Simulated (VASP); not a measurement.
```xyz
6
Lattice="4.7646 0.0000 0.0000 0.0000 4.7646 0.0000 0.0000 0.0000 3.2050" Properties=species:S:1:pos:R:3 pbc="T T T"
Sn     0.0000     0.0000     3.2050
Sn     2.3823     2.3823     1.6025
O      1.4572     1.4572     0.0000
O      3.8395     0.9251     1.6025
O      0.9251     3.8395     1.6025
O      3.3074     3.3074     3.2050
```

These are MS2 meta-GGA, VASP's PBE PAW potentials (set 64) (plane waves; VASP) values and carry that method's errors. Numerical set-up: 520 eV cut-off, 5×5×8 Γ-centred mesh, tetrahedra with Blöchl corrections, potentials Sn_d O.

Task: The job: SnO₂ (rutile), 6 atoms, MS2, static run, 520 eV, 5×5×8 Γ-centred mesh, then the bands along nine high-symmetry lines of 6 k-points each. Roughly how much core time does it take on a busy server core?

Result: About 20 core-minutes (one run on a shared machine, a rough figure). It had 30 irreducible k-points on the mesh, 31 bands, up to 1980 plane waves and 28 electronic steps.

The compound is SnO2 in the rutile structure. It was relaxed first.
